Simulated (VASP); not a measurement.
# Cu5C2 in VASP: notebook, part 2 of 2

VASP 6.6.1. Earlier steps stand in the parts before.

## 3. Single point, optB86b-vdW

Contents of INCAR:

```
SYSTEM = Cu5C2
PREC = Accurate
ENCUT = 520
EDIFF = 1E-6
ISMEAR = -1
SIGMA = 0.05
LREAL = .False.
LASPH = .True.
NELM = 100
ALGO = Normal
ISIF = 2
LWAVE = .False.
LCHARG = .False.
GGA = MK
LUSE_VDW = .True.
AGGAC = 0.0
PARAM1 = 0.1234
PARAM2 = 1.0
NBANDS = 40
```

Contents of KPOINTS:

```
regular mesh
0
Gamma
  12 12 1
  0 0 0
```

Contents of POSCAR:

```
Cu5C2
1.0
    2.5560000000      0.0000000000      0.0000000000
   -1.2780000000      2.2135609321      0.0000000000
    0.0000000000      0.0000000000     24.9480000000
Cu C
5 2
Direct
    0.0000000000      0.0000000000      0.2605419272
    0.3333333333      0.6666666667      0.3441959275
    0.6666666667      0.3333333333      0.4278499278
    0.0000000000      0.0000000000      0.5115039282
    0.3333333333      0.6666666667      0.5951579285
    0.3333333333      0.6666666667      0.7394580728
    0.6666666667      0.3333333333      0.7394580728
```

Potentials or basis: VASP PAW PBE potentials, release 64 (Cu, C).

Launch:

```bash
> cat potpaw_PBE.64/Cu/POTCAR potpaw_PBE.64/C/POTCAR > POTCAR
> mpirun -np 1 vasp_std > vasp.out
```

OUTCAR:

```text
SYSTEM = Cu5C2
   PREC = Accurate
   ENCUT = 520
   EDIFF = 1E-6
   ISMEAR = -1
   LREAL = .False.
   LASPH = .True.
   NELM = 100
   ISIF = 2
   GGA = MK

 ion  position               nearest neighbor table
   1  0.000  0.000  0.261-   2 2.56   2 2.56   2 2.56
   2  0.333  0.667  0.344-   3 2.56   1 2.56   3 2.56   1 2.56   1 2.56   3 2.56
   3  0.667  0.333  0.428-   2 2.56   2 2.56   2 2.56   4 2.56   4 2.56   4 2.56
   4  0.000  0.000  0.512-   5 2.56   5 2.56   5 2.56   3 2.56   3 2.56   3 2.56
   5  0.333  0.667  0.595-   4 2.56   4 2.56   4 2.56
   6  0.333  0.667  0.739-   7 1.48   7 1.48   7 1.48
   7  0.667  0.333  0.739-   6 1.48   6 1.48   6 1.48

  LATTYP: Found a hexagonal cell.
 ALAT       =     2.5560000000
 C/A-ratio  =     9.7605633803

  Lattice vectors:

 A1 = (   2.5560000000,   0.0000000000,   0.0000000000)
 A2 = (  -1.2780000000,   2.2135609321,   0.0000000000)
 A3 = (   0.0000000000,   0.0000000000,  24.9480000000)

Analysis of symmetry for initial positions (statically):
=====================================================================
 Subroutine PRICEL returns:
 Original cell was already a primitive cell.

 Routine SETGRP: Setting up the symmetry group for a
 hexagonal supercell.

 Subroutine GETGRP returns: Found  6 space group operations
 (whereof  6 operations were pure point group operations)
 out of a pool of 24 trial point group operations.

The static configuration has the point symmetry C_3v.

Analysis of symmetry for dynamics (positions and initial velocities):
=====================================================================
 Subroutine PRICEL returns:
 Original cell was already a primitive cell.

 Routine SETGRP: Setting up the symmetry group for a
 hexagonal supercell.

 Subroutine GETGRP returns: Found  6 space group operations
 (whereof  6 operations were pure point group operations)
 out of a pool of 24 trial point group operations.

The dynamic configuration has the point symmetry C_3v.

 Subroutine INISYM returns: Found  6 space group operations
 (whereof  6 operations are pure point group operations),
 and found     1 'primitive' translations

----------------------------------------------------------------------------------------

                                     Primitive cell

  volume of cell :     141.1523

  direct lattice vectors                    reciprocal lattice vectors
     2.556000000  0.000000000  0.000000000     0.391236307  0.225880387  0.000000000
    -1.278000000  2.213560932  0.000000000     0.000000000  0.451760774  0.000000000
     0.000000000  0.000000000 24.948000000     0.000000000  0.000000000  0.040083373

  length of vectors
     2.556000000  2.556000000 24.948000000     0.451760774  0.451760774  0.040083373

  position of ions in fractional coordinates (direct lattice)
     0.000000000  0.000000000  0.260541927
     0.333333333  0.666666667  0.344195928
     0.666666667  0.333333333  0.427849928
     0.000000000  0.000000000  0.511503928
     0.333333333  0.666666667  0.595157929
     0.333333333  0.666666667  0.739458073
     0.666666667  0.333333333  0.739458073

  ion indices of the primitive-cell ions
   primitive index   ion index
[... 38 lines left out ...]
  0.166667  0.000000  0.000000      6.000000
  0.250000  0.000000  0.000000      6.000000
  0.333333  0.000000  0.000000      6.000000
  0.416667  0.000000  0.000000      6.000000
[... 11 lines left out ...]
  0.333333  0.250000  0.000000     12.000000
  0.333333  0.333333  0.000000      2.000000
   k-points           NKPTS =     19   k-points in BZ     NKDIM =     19   number of bands    NBANDS=     40
   number of dos      NEDOS =    301   number of ions     NIONS =      7
   total plane-waves  NPLWV =  76800
   dimension x,y,z NGX =    20 NGY =   20 NGZ =  192
   dimension x,y,z NGXF=    40 NGYF=   40 NGZF=  384
   ions per type =               5   2
   NGX,Y,Z   is equivalent  to a cutoff of  13.01, 13.01, 12.79 a.u.
   NGXF,Y,Z  is equivalent  to a cutoff of  26.02, 26.02, 25.59 a.u.
 SYSTEM =  Cu5C2
   PREC   = accura    normal or accurate (medium, high low for compatibility)
   ISTART =      0    job   : 0-new  1-cont  2-samecut
   ICHARG =      2    charge: 1-file 2-atom 10-const
   ISPIN  =      1    spin polarized calculation?
   LNONCOLLINEAR =      F non collinear calculations
   LSORBIT =      F    spin-orbit coupling
   LASPH  =      T    aspherical Exc in radial PAW
   ENCUT  =  520.0 eV  38.22 Ry    6.18 a.u.   4.75  4.75 46.39*2*pi/ulx,y,z
   NELM   =    100;   NELMIN=  2; NELMDL= -5     # of ELM steps
   EDIFF  = 0.1E-05   stopping-criterion for ELM
   LREAL  =      F    real-space projection
   EDIFFG = 0.1E-04   stopping-criterion for IOM
   NSW    =      0    number of steps for IOM
   IBRION =     -1    ionic relax: 0-MD 1-quasi-New 2-CG
   NFREE  =      0    steps in history (QN), initial steepest desc. (CG)
   ISIF   =      2    stress and relaxation
   ISYM   =      2    0-nonsym 1-usesym 2-fastsym
   POTIM  = 0.5000    time-step for ionic-motion
   TEBEG  =    0.0;   TEEND  =   0.0 temperature during run
   PSTRESS=    0.0 pullay stress
   NELECT =      63.0000    total number of electrons
   NUPDOWN=      -1.0000    fix difference up-down
   EMIN   =  10.00;   EMAX   =-10.00  energy-range for DOS
   EFERMI =   0.00;   METHOD = LEGACY
   ISMEAR =    -1;   SIGMA  =   0.05  broadening in eV -4-tet -1-fermi 0-gaus
   EFERMI_NEDOS =   21; number of points for ismear=-14 and -15
   IALGO  =     38    algorithm
   IMIX   =      4    mixing-type and parameters
     AMIX     =   0.40;   BMIX     =  1.00
     AMIX_MAG =   1.60;   BMIX_MAG =  1.00
  volume/ion in A,a.u.               =      20.16       136.08
  Fermi-wavevector in a.u.,A,eV,Ry     =   1.251101  2.364238 21.296565  1.565253
  Thomas-Fermi vector in A             =   2.385064
   LORBIT       =      0    0 simple, 1 ext, 2 COOP (PROOUT), +10 PAW based schemes
   GGA     = MK    functional components
   LHFCALC =     F    Hartree Fock is set to
   AEXX    =    0.0000 exact exchange contribution
   IVDW_NL    =     1    kernel type
   BPARAM     = 6.3000
   IVDW    =     0    specifies the selected vdW correction
   LEPSILON=     F    determine dielectric tensor
   LRPA    =     F    only Hartree local field effects (RPA)
 non-spin polarized calculation
  energy-cutoff  :      520.00
  volume of cell :      141.15
 maximum number of plane-waves:      3828
 NGX is ok and might be reduce to    20
   NGX =  9   NGY =  9   NGZ = 93

 number of electron      63.0000005 magnetization

 Free energy of the ion-electron system (eV)
  ---------------------------------------------------
  ext. energy  EPLUGINS =         0.00000000
  ---------------------------------------------------
  free energy    TOTEN  =       -19.55967393 eV

  energy without entropy =      -19.54122072  energy(sigma->0) =      -19.55044733

 E-fermi :   1.5234     XC(G=0):  -7.8144

 val. band max:        1.5017109993   @ k =   0.3333   0.3333   0.0000
 cond. band min:       1.5488815213   @ k =   0.2500   0.0833   0.0000
 fundamental gap:      0.0471705220
 Fermi energy:         1.5234463155

 k-point     1 :       0.0000    0.0000    0.0000
  band No.  band energies     occupation
      1     -17.1004      2.00000
      2      -7.4423      2.00000
      3      -6.6009      2.00000
      4      -5.5491      2.00000
      5      -5.1850      2.00000
      6      -4.0171      2.00000
[... 806 lines left out ...]
     39       7.5300      0.00000
     40       8.1825      0.00000

------------------------ aborting loop because EDIFF is reached ----------------------------------------

  FORCE on cell =-STRESS in cart. coord.  units (eV):
  Direction    XX          YY          ZZ          XY          YZ          ZX
  --------------------------------------------------------------------------------------
  -------------------------------------------------------------------------------------
  Total       -6.0893809     -6.0893809     -1.4423586      0.0000000     -0.0000000      0.0000000
  in kB      -69.1187153    -69.1187153    -16.3717749      0.0000000     -0.0000000      0.0000000
  external PRESSURE =     -51.5364018 kB  Pullay stress =       0.0000000 kB

 VOLUME and BASIS-vectors are now :
 -----------------------------------------------------------------------------
  energy-cutoff  :      520.00
  volume of cell :      141.15
      direct lattice vectors                 reciprocal lattice vectors
     2.556000000  0.000000000  0.000000000     0.391236307  0.225880387  0.000000000
    -1.278000000  2.213560932  0.000000000     0.000000000  0.451760774  0.000000000
     0.000000000  0.000000000 24.948000000     0.000000000  0.000000000  0.040083373

 POSITION                                       TOTAL-FORCE (eV/Angst)
 -----------------------------------------------------------------------------------
      0.00000      0.00000      6.50000         0.000000     -0.000000      0.123133
     -0.00000      1.47571      8.58700        -0.000000     -0.000000      0.028092
      1.27800      0.73785     10.67400        -0.000000     -0.000000      0.002868
      0.00000      0.00000     12.76100         0.000000     -0.000000     -0.023817
     -0.00000      1.47571     14.84800         0.000000      0.000000     -0.068153
     -0.00000      1.47571     18.44800         0.000000      0.000000     -0.037418
      1.27800      0.73785     18.44800         0.000000     -0.000000     -0.024705
 -----------------------------------------------------------------------------------
    total drift:                                0.000003      0.000000     -0.001370

  FREE ENERGIE OF THE ION-ELECTRON SYSTEM (eV)
  ---------------------------------------------------
  free  energy   TOTEN  =       -19.5596739289 eV

  energy  without entropy=      -19.5412207243  energy(sigma->0) =      -19.55044733

Total vdW correction in eV:     12.0825355
```

Wall time 5.7 min (1 thread of Intel Xeon Platinum 8559C (Emerald Rapids), shared host); peak memory 0.68 GiB.

Results:

```yaml
Free_energy: -19.5597 eV
Largest_force: 0.123 eV/Å
Band_gap_on_the_k_mesh: none (metal or under the smearing width)
```

Forces in eV/Å, atoms in the order of the input:
```
Cu   0.000  0.000  0.123
Cu   0.000  0.000  0.028
Cu   0.000  0.000  0.003
Cu   0.000  0.000 -0.024
Cu   0.000  0.000 -0.068
C    0.000  0.000 -0.037
C    0.000  0.000 -0.025
```

Caveat: the PAW data sets were made with another functional, which shifts forces and pressure a little.

## 4. Single point, rev-vdW-DF2

INCAR, as its differences from that of step 3:

```diff
@@ -17,3 +17,4 @@
 PARAM1 = 0.1234
-PARAM2 = 1.0
+PARAM2 = 0.711357
+ZAB_VDW = -1.8867
 NBANDS = 40
```

KPOINTS is that of step 3.

POSCAR is that of step 3.

Launch:

```bash
> cat potpaw_PBE.64/Cu/POTCAR potpaw_PBE.64/C/POTCAR > POTCAR
> mpirun -np 1 vasp_std > vasp.out
```

Wall time 5.4 min (1 thread of Intel Xeon Platinum 8559C (Emerald Rapids), shared host); peak memory 0.67 GiB.

It converged, with:

* Free energy: -21.3444 eV
* Largest force: 0.098 eV/Å
* Band gap on the k mesh: none (metal or under the smearing width)

Forces on the atoms (eV/Å):
```
Cu   0.000  0.000  0.098
Cu   0.000  0.000  0.031
Cu   0.000  0.000  0.003
Cu   0.000  0.000 -0.026
Cu   0.000  0.000 -0.050
C    0.000  0.000 -0.034
C    0.000  0.000 -0.020
```

Levels at points of the mesh, in eV from the Fermi level:
| k point | band 30 | band 31 | band 32 | band 33 | band 34 | band 35 |
| --- | --- | --- | --- | --- | --- | --- |
| (0.00, 0.00, 0.00) | -1.70 | -1.70 | -1.60 | -1.60 | -0.94 | -0.21 |
| (0.50, 0.00, 0.00) | -0.29 | 0.54 | 1.10 | 1.40 | 1.58 | 1.74 |

Caveat: the PAW data sets were made with another functional, which shifts forces and pressure a little.

## 5. The runs side by side

```csv
level,gap on the mesh (eV),largest force (eV/Å)
optB88-vdW,none,0.04
optB86b-vdW,none,0.12
rev-vdW-DF2,none,0.10
```

Alike in all rows: task single point; potentials or basis VASP PAW PBE potentials, release 64 (Cu, C); no spin polarisation; cell as given; k mesh 12 × 12 × 1; cutoff (eV) 520; smearing fermi-dirac 0.05 eV.

Every run on the cell as given and a fine mesh finds a metal.

Caveats: the PAW data sets were made with another functional, which shifts forces and pressure a little.

Absolute energies hang on the potentials; compare differences alone.
